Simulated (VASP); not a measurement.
# MoRu (Fm-3m) in VASP: relaxation of cell and atoms with PBE

Aim: the relaxation of cell and atoms of MoRu with PBE.

All numbers are computed with VASP 6.6.1; they aren't measurements. Logs are shortened: lines on timing, memory, paths and dates and some standing lists are left out, and cuts for length are marked.

### Step 1. The cell of the first run

It takes space group Fm-3m (No. 225, cubic). Conventional cell: a = 4.665 Å, b = 4.665 Å, c = 4.665 Å, α = 90.00°, β = 90.00°, γ = 90.00°. Mo (site symmetry m-3m) has 6 Ru at 2.33 Å within 3.1 Å. Ru (site symmetry m-3m) has 6 Mo at 2.33 Å within 3.1 Å.

The cell was generated, and may not be a known phase.

### Step 2. Relaxation of cell and atoms, PBE

INCAR

```
SYSTEM = MoRu
PREC = Accurate ; ENCUT = 500
EDIFF = 1E-7 ; ISMEAR = 0
SIGMA = 0.1 ; LREAL = .False.
LASPH = .True. ; NELM = 120
ALGO = Normal ; ISIF = 3
LWAVE = .False. ; LCHARG = .False.
GGA = PE ; IBRION = 2
NSW = 90 ; EDIFFG = -0.04
GGA_COMPAT = .False. ; NELMIN = 4
```

KPOINTS

```
regular mesh
0
Gamma
  6 6 6
  0 0 0
```

POSCAR

```
MoRu
1.0
    0.0000000000      2.3327164700      2.3327164700
    2.3327164700      0.0000000000      2.3327164700
    2.3327164700      2.3327164700      0.0000000000
Mo Ru
1 1
Direct
    0.0000000000      0.0000000000      0.0000000000
    0.5000000000      0.5000000000      0.5000000000
```

Potentials or basis: VASP PAW PBE potentials, release 64 (Mo_sv, Ru_pv).

On the command line:

```bash
> cat potpaw_PBE.64/Mo_sv/POTCAR potpaw_PBE.64/Ru_pv/POTCAR > POTCAR
> mpirun -np 1 vasp_std > vasp.out
```

OUTCAR:

```text
SYSTEM = MoRu
   PREC = Accurate
   ENCUT = 500
   EDIFF = 1E-7
   ISMEAR = 0
   LREAL = .False.
   LASPH = .True.
   NELM = 120
   ISIF = 3
   GGA = PE
   IBRION = 2
   NSW = 90
   EDIFFG = -0.04
   NELMIN = 4

 ion  position               nearest neighbor table
   1  0.000  0.000  0.000-   2 2.33   2 2.33   2 2.33   2 2.33   2 2.33   2 2.33
   2  0.500  0.500  0.500-   1 2.33   1 2.33   1 2.33   1 2.33   1 2.33   1 2.33

  LATTYP: Found a face centered cubic cell.
 ALAT       =     4.6654329400

  Lattice vectors:

 A1 = (   0.0000000000,   2.3327164700,   2.3327164700)
 A2 = (   2.3327164700,   0.0000000000,   2.3327164700)
 A3 = (   2.3327164700,   2.3327164700,   0.0000000000)

Analysis of symmetry for initial positions (statically):
=====================================================================
 Subroutine PRICEL returns:
 Original cell was already a primitive cell.

 Routine SETGRP: Setting up the symmetry group for a
 face centered cubic supercell.

 Subroutine GETGRP returns: Found 48 space group operations
 (whereof 48 operations were pure point group operations)
 out of a pool of 48 trial point group operations.

The static configuration has the point symmetry O_h .

Analysis of symmetry for dynamics (positions and initial velocities):
=====================================================================
 Subroutine PRICEL returns:
 Original cell was already a primitive cell.

 Routine SETGRP: Setting up the symmetry group for a
 face centered cubic supercell.

 Subroutine GETGRP returns: Found 48 space group operations
 (whereof 48 operations were pure point group operations)
 out of a pool of 48 trial point group operations.

The dynamic configuration has the point symmetry O_h .

 Subroutine INISYM returns: Found 48 space group operations
 (whereof 48 operations are pure point group operations),
 and found     1 'primitive' translations

----------------------------------------------------------------------------------------

                                     Primitive cell

  volume of cell :      25.3873

  direct lattice vectors                    reciprocal lattice vectors
     0.000000000  2.332716470  2.332716470    -0.214342380  0.214342380  0.214342380
     2.332716470  0.000000000  2.332716470     0.214342380 -0.214342380  0.214342380
     2.332716470  2.332716470  0.000000000     0.214342380  0.214342380 -0.214342380

  length of vectors
     3.298959269  3.298959269  3.298959269     0.371251892  0.371251892  0.371251892

  position of ions in fractional coordinates (direct lattice)
     0.000000000  0.000000000  0.000000000
     0.500000000  0.500000000  0.500000000

  ion indices of the primitive-cell ions
   primitive index   ion index
                 1           1
                 2           2

----------------------------------------------------------------------------------------

 KPOINTS: regular mesh

Automatic generation of k-mesh.
 Grid dimensions read from file:
 generate k-points for:    6    6    6

 Generating k-lattice:

  Cartesian coordinates                     Fractional coordinates (reciprocal lattice)
    -0.035723730  0.035723730  0.035723730     0.166666667  0.000000000  0.000000000
     0.035723730 -0.035723730  0.035723730     0.000000000  0.166666667  0.000000000
     0.035723730  0.035723730 -0.035723730     0.000000000  0.000000000  0.166666667

  Length of vectors
     0.061875315  0.061875315  0.061875315

  Shift w.r.t. Gamma in fractional coordinates (k-lattice)
     0.000000000  0.000000000  0.000000000

 Subroutine IBZKPT returns following result:
 ===========================================

 Found     16 irreducible k-points:

 Following reciprocal coordinates:
            Coordinates               Weight
  0.000000  0.000000  0.000000      1.000000
  0.166667  0.000000  0.000000      8.000000
  0.333333  0.000000  0.000000      8.000000
  0.500000  0.000000  0.000000      4.000000
  0.166667  0.166667  0.000000      6.000000
  0.333333  0.166667  0.000000     24.000000
[... 8 lines left out ...]
 -0.333333  0.333333  0.166667     24.000000
 -0.333333  0.500000  0.166667     12.000000
   k-points           NKPTS =     16   k-points in BZ     NKDIM =     16   number of bands    NBANDS=     18
   number of dos      NEDOS =    301   number of ions     NIONS =      2
   total plane-waves  NPLWV =  13824
   dimension x,y,z NGX =    24 NGY =   24 NGZ =   24
   dimension x,y,z NGXF=    48 NGYF=   48 NGZF=   48
   ions per type =               1   1
   NGX,Y,Z   is equivalent  to a cutoff of  12.09, 12.09, 12.09 a.u.
   NGXF,Y,Z  is equivalent  to a cutoff of  24.19, 24.19, 24.19 a.u.
 SYSTEM =  MoRu
   PREC   = accura    normal or accurate (medium, high low for compatibility)
   ISTART =      0    job   : 0-new  1-cont  2-samecut
   ICHARG =      2    charge: 1-file 2-atom 10-const
   ISPIN  =      1    spin polarized calculation?
   LNONCOLLINEAR =      F non collinear calculations
   LSORBIT =      F    spin-orbit coupling
   LASPH  =      T    aspherical Exc in radial PAW
   ENCUT  =  500.0 eV  36.75 Ry    6.06 a.u.   6.01  6.01  6.01*2*pi/ulx,y,z
   NELM   =    120;   NELMIN=  4; NELMDL= -5     # of ELM steps
   EDIFF  = 0.1E-06   stopping-criterion for ELM
   LREAL  =      F    real-space projection
   EDIFFG = -.4E-01   stopping-criterion for IOM
   NSW    =     90    number of steps for IOM
   IBRION =      2    ionic relax: 0-MD 1-quasi-New 2-CG
   NFREE  =      1    steps in history (QN), initial steepest desc. (CG)
   ISIF   =      3    stress and relaxation
   ISYM   =      2    0-nonsym 1-usesym 2-fastsym
   POTIM  = 0.5000    time-step for ionic-motion
   TEBEG  =    0.0;   TEEND  =   0.0 temperature during run
   PSTRESS=    0.0 pullay stress
   NELECT =      28.0000    total number of electrons
   NUPDOWN=      -1.0000    fix difference up-down
   EMIN   =  10.00;   EMAX   =-10.00  energy-range for DOS
   EFERMI =   0.00;   METHOD = LEGACY
   ISMEAR =     0;   SIGMA  =   0.10  broadening in eV -4-tet -1-fermi 0-gaus
   EFERMI_NEDOS =   21; number of points for ismear=-14 and -15
   IALGO  =     38    algorithm
   IMIX   =      4    mixing-type and parameters
     AMIX     =   0.40;   BMIX     =  1.00
     AMIX_MAG =   1.60;   BMIX_MAG =  1.00
  volume/ion in A,a.u.               =      12.69        85.66
  Fermi-wavevector in a.u.,A,eV,Ry     =   1.691436  3.196350 38.925663  2.860956
  Thomas-Fermi vector in A             =   2.773203
   LORBIT       =      0    0 simple, 1 ext, 2 COOP (PROOUT), +10 PAW based schemes
   GGA     = PE    functional components
   LHFCALC =     F    Hartree Fock is set to
   AEXX    =    0.0000 exact exchange contribution
   IVDW    =     0    specifies the selected vdW correction
   LEPSILON=     F    determine dielectric tensor
   LRPA    =     F    only Hartree local field effects (RPA)
 conjugate gradient relaxation of ions
 non-spin polarized calculation
 Gauss-broadening in eV      SIGMA  =   0.10
  energy-cutoff  :      500.00
  volume of cell :       25.39
 maximum number of plane-waves:       656
   NGX = 13   NGY = 13   NGZ = 13

--------------------------------------- Ionic step        1  -------------------------------------------

 number of electron      27.9999998 magnetization

 Free energy of the ion-electron system (eV)
  ---------------------------------------------------
  ext. energy  EPLUGINS =         0.00000000
  ---------------------------------------------------
  free energy    TOTEN  =       -16.47604963 eV

  energy without entropy =      -16.47047076  energy(sigma->0) =      -16.47326020

------------------------ aborting loop because EDIFF is reached ----------------------------------------

  FORCE on cell =-STRESS in cart. coord.  units (eV):
  Direction    XX          YY          ZZ          XY          YZ          ZX
  --------------------------------------------------------------------------------------
  -------------------------------------------------------------------------------------
  Total       16.5335291     16.5335291     16.5335291      0.0000000      0.0000000     -0.0000000
  in kB     1043.4227065   1043.4227065   1043.4227065      0.0000000      0.0000000     -0.0000000
  external PRESSURE =    1043.4227065 kB  Pullay stress =       0.0000000 kB

 VOLUME and BASIS-vectors are now :
 -----------------------------------------------------------------------------
  energy-cutoff  :      500.00
  volume of cell :       25.39
      direct lattice vectors                 reciprocal lattice vectors
     0.000000000  2.332716470  2.332716470    -0.214342380  0.214342380  0.214342380
     2.332716470  0.000000000  2.332716470     0.214342380 -0.214342380  0.214342380
     2.332716470  2.332716470  0.000000000     0.214342380  0.214342380 -0.214342380

 POSITION                                       TOTAL-FORCE (eV/Angst)
 -----------------------------------------------------------------------------------
      0.00000      0.00000      0.00000         0.000000      0.000000      0.000000
      2.33272      2.33272      2.33272        -0.000000     -0.000000     -0.000000
 -----------------------------------------------------------------------------------
    total drift:                                0.000000     -0.000000     -0.000000

  FREE ENERGIE OF THE ION-ELECTRON SYSTEM (eV)
  ---------------------------------------------------
  free  energy   TOTEN  =       -16.4760496317 eV
[... 775 lines left out ...]
 VOLUME and BASIS-vectors are now :
 -----------------------------------------------------------------------------
  energy-cutoff  :      500.00
  volume of cell :       33.95
      direct lattice vectors                 reciprocal lattice vectors
     0.000000000  2.570136459  2.570136459    -0.194542200  0.194542200  0.194542200
     2.570136459 -0.000000000  2.570136459     0.194542200 -0.194542200  0.194542200
     2.570136459  2.570136459 -0.000000000     0.194542200  0.194542200 -0.194542200

 POSITION                                       TOTAL-FORCE (eV/Angst)
 -----------------------------------------------------------------------------------
      0.00000      0.00000      0.00000         0.000000      0.000000      0.000000
      2.57014      2.57014      2.57014        -0.000000     -0.000000     -0.000000
 -----------------------------------------------------------------------------------
    total drift:                                0.000000     -0.000000     -0.000000

  FREE ENERGIE OF THE ION-ELECTRON SYSTEM (eV)
  ---------------------------------------------------
  free  energy   TOTEN  =       -18.4390707534 eV

  energy  without entropy=      -18.4295462194  energy(sigma->0) =      -18.43430849

--------------------------------------- Ionic step        5  -------------------------------------------

 number of electron      27.9999994 magnetization

 Free energy of the ion-electron system (eV)
  ---------------------------------------------------
  ext. energy  EPLUGINS =         0.00000000
  ---------------------------------------------------
  free energy    TOTEN  =       -18.45388280 eV

  energy without entropy =      -18.44344127  energy(sigma->0) =      -18.44866203

 E-fermi :  10.8439     XC(G=0): -12.8646

 val. band max:       10.7776050734   @ k =   0.3333   0.1667   0.0000
 cond. band min:      10.8492579082   @ k =  -0.3333   0.3333   0.1667
 fundamental gap:      0.0716528348
 Fermi energy:        10.8438687890

 k-point     1 :       0.0000    0.0000    0.0000
  band No.  band energies     occupation
      1     -50.5163      2.00000
      2     -31.7587      2.00000
      3     -31.7587      2.00000
      4     -31.7587      2.00000
      5     -24.5296      2.00000
      6     -24.5296      2.00000
[... 10 lines left out ...]
     17      15.7841      0.00000
     18      15.7841      0.00000

 k-point     2 :       0.1667    0.0000    0.0000
  band No.  band energies     occupation
      1     -50.5155      2.00000
      2     -31.7612      2.00000
      3     -31.7563      2.00000
      4     -31.7563      2.00000
      5     -24.5682      2.00000
      6     -24.5475      2.00000
[... 317 lines left out ...]
 VOLUME and BASIS-vectors are now :
 -----------------------------------------------------------------------------
  energy-cutoff  :      500.00
  volume of cell :       33.05
      direct lattice vectors                 reciprocal lattice vectors
     0.000000000  2.547188234  2.547188234    -0.196294877  0.196294877  0.196294877
     2.547188234 -0.000000000  2.547188234     0.196294877 -0.196294877  0.196294877
     2.547188234  2.547188234 -0.000000000     0.196294877  0.196294877 -0.196294877

 POSITION                                       TOTAL-FORCE (eV/Angst)
 -----------------------------------------------------------------------------------
      0.00000      0.00000      0.00000         0.000000      0.000000     -0.000000
      2.54719      2.54719      2.54719        -0.000000     -0.000000      0.000000
 -----------------------------------------------------------------------------------
    total drift:                                0.000000     -0.000000     -0.000000

  FREE ENERGIE OF THE ION-ELECTRON SYSTEM (eV)
  ---------------------------------------------------
  free  energy   TOTEN  =       -18.4538827953 eV

  energy  without entropy=      -18.4434412655  energy(sigma->0) =      -18.44866203

 reached required accuracy - stopping structural energy minimisation
```

It took 40 s on 1 thread of Intel Xeon 8481C, shared host; peak memory 0.14 GiB.

What came out:

```
Free energy                           : -18.4539 eV
Relaxed volume                        : 16.53 Å³/atom
Relaxed cell                          : a = 3.602 Å, b = 3.602 Å, c = 3.602 Å, α = 60.00°, β = 60.00°, γ = 60.00°
Space group after relaxing (to 0.1 Å) : Fm-3m (No. 225)
Pressure after relaxing               : 0.3 GPa
Band gap on the k mesh                : zero (bands 14 and 15 overlap by 3.74 eV)
```

Final structure:
```xyz
2
Lattice="0.0000 2.5472 2.5472 2.5472 0.0000 2.5472 2.5472 2.5472 0.0000" Properties=species:S:1:pos:R:3 pbc="T T T"
Mo    0.0000    0.0000    0.0000
Ru    2.5472    2.5472    2.5472
```

Levels at points of the mesh, in eV from the Fermi level:
```csv
k point,band 11,band 12,band 13,band 14,band 15,band 16,band 17,band 18
"(0.00, 0.00, 0.00)",-4.38,-4.38,-4.38,2.65,2.65,2.65,4.94,4.94
"(0.50, 0.00, 0.00)",-2.22,-1.50,-1.50,-1.10,-1.10,0.29,0.29,1.31
"(0.50, 0.50, 0.00)",-3.08,-0.78,-0.78,-0.14,0.83,0.83,2.87,4.78
```

Caveat: the k points lie up to 0.36 Å⁻¹ apart in the final cell, too coarse for converged energies and pressures of a metal; the volume moved by over 15 % at a fixed basis, so the end points are rough.

The gap in the log of VASP goes by the Fermi energy; the results here count the filled bands.